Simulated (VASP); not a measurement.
Level of theory: PBEsol GGA, VASP's PBE PAW potentials (set 64) (plane waves; VASP).

A VASP calculation is set up with these files.

INCAR:
```
GGA = PS   ! PBEsol
NSW = 60   ! most ionic steps
NELM = 100
ISMEAR = 0   ! Gaussian
LREAL = .False.   ! projection in real space or not
LWAVE = .False.
ISIF = 3
SIGMA = 0.05   ! width (eV)
LASPH = .True.
SYSTEM = KLaS2
EDIFF = 1E-6
ENCUT = 400   ! plane-wave cut-off (eV)
EDIFFG = -0.02
IBRION = 2   ! conjugate gradients
LMAXMIX = 6
PREC = Accurate
LCHARG = .False.
ALGO = Normal   ! blocked Davidson
```

**POSCAR**
```
KLaS2
1
    2.1219735605     1.2251216360     7.2340930925
   -2.1219735605     1.2251216360     7.2340930925
    0.0000000000    -2.4502442518     7.2340930909
K La S
1 1 2
Direct
  0.5000000000   0.5000000000   0.5000000000
  0.0000000000   0.0000000000   0.0000000000
  0.7364254876   0.7364254876   0.7364254876
  0.2635745124   0.2635745124   0.2635745124
```

**KPOINTS**
```
Automatic mesh
0
Gamma
6 6 6
0 0 0
```

POTCAR, in this order: K_sv La S (PBE.64 set). Program: vasp_std.

What VASP printed:

### OSZICAR
```
       N       E                     dE             d eps       ncg     rms          rms(c)
DAV:   1     0.308447496610E+03    0.30845E+03   -0.10799E+04  1280   0.153E+03
DAV:   2     0.328189049573E+02   -0.27563E+03   -0.26364E+03  1792   0.314E+02
DAV:   3    -0.202230641311E+02   -0.53042E+02   -0.51638E+02  2012   0.176E+02
DAV:   4    -0.235975704863E+02   -0.33745E+01   -0.33650E+01  2212   0.376E+01
DAV:   5    -0.238127851941E+02   -0.21521E+00   -0.21496E+00  1896   0.882E+00    0.647E+00
DAV:   6    -0.229933924439E+02    0.81939E+00   -0.27496E+00  2212   0.102E+01    0.443E+00
DAV:   7    -0.229015939847E+02    0.91798E-01   -0.79511E-01  1888   0.507E+00    0.291E+00
DAV:   8    -0.229065594365E+02   -0.49655E-02   -0.13537E-01  2456   0.297E+00    0.748E-01
DAV:   9    -0.229084265332E+02   -0.18671E-02   -0.14829E-02  1900   0.966E-01    0.264E-01
DAV:  10    -0.229090847433E+02   -0.65821E-03   -0.25998E-03  2152   0.374E-01    0.107E-01
DAV:  11    -0.229094623587E+02   -0.37762E-03   -0.71286E-04  2220   0.160E-01    0.603E-02
DAV:  12    -0.229095935510E+02   -0.13119E-03   -0.24043E-04  2144   0.926E-02    0.310E-02
DAV:  13    -0.229096222685E+02   -0.28718E-04   -0.10840E-04  2284   0.537E-02    0.110E-02
DAV:  14    -0.229096259302E+02   -0.36616E-05   -0.18007E-05  2456   0.191E-02    0.614E-03
DAV:  15    -0.229096268890E+02   -0.95882E-06   -0.45829E-06  1856   0.143E-02
   1 F= -.22909627E+02 E0= -.22909627E+02  d E =-.229096E+02
```

**OUTCAR**
```
------------------------ aborting loop because EDIFF is reached ----------------------------------------
  FORCE on cell =-STRESS in cart. coord.  units (eV):
  Direction    XX          YY          ZZ          XY          YZ          ZX
  --------------------------------------------------------------------------------------
  Total       -0.0422711     -0.0422711     -0.0274281      0.0000000      0.0000000      0.0000000
  in kB       -0.6002054     -0.6002054     -0.3894494      0.0000000      0.0000000      0.0000000
  external PRESSURE =      -0.5299534 kB  Pullay stress =       0.0000000 kB
  volume of cell :      112.84
      direct lattice vectors                 reciprocal lattice vectors
     2.121973560  1.225121636  7.234093093     0.235629703  0.136040877  0.046078116
    -2.121973560  1.225121636  7.234093093    -0.235629703  0.136040877  0.046078116
     0.000000000 -2.450244252  7.234093091     0.000000000 -0.272081755  0.046078097
 POSITION                                       TOTAL-FORCE (eV/Angst)
 -----------------------------------------------------------------------------------
      0.00000     -0.00000     10.85114         0.000000      0.000000      0.000000
      0.00000      0.00000      0.00000        -0.000000      0.000000      0.000000
      0.00000     -0.00000     15.98211        -0.000000      0.000000     -0.008884
      0.00000     -0.00000      5.72017        -0.000000     -0.000000      0.008884
 -----------------------------------------------------------------------------------
    total drift:                                0.000000      0.000000     -0.000000
  FREE ENERGIE OF THE ION-ELECTRON SYSTEM (eV)
  ---------------------------------------------------
  free  energy   TOTEN  =       -22.9096268890 eV

  energy  without entropy=      -22.9096268890  energy(sigma->0) =      -22.90962689

 reached required accuracy - stopping structural energy minimisation
```
(Selected blocks of OUTCAR.)

The structure comes from a computed database's KLaS2 entry (R-3m); how it stands against other phases isn't given here. It was relaxed first. The start is the result of an earlier pass.
